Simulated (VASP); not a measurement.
Method: PBEsol GGA, VASP's PBE PAW potentials (set 64) (plane waves; VASP).

Gaps are without spin-orbit coupling.

The volume per atom is 25.78 Å³/atom and the band gap (over mesh and band path) comes out as 0.67 eV. The smallest direct gap (over mesh and band path) is 1.04 eV.

Question: Which relaxed crystal gives these values?
(A) MnHO2, Cm (8)
(B) PtS, P4_2/mmc (131)
(C) PbS, Cmcm (63)
(D) InSe, C2/m (12)

Answer: D, InSe, C2/m (12)
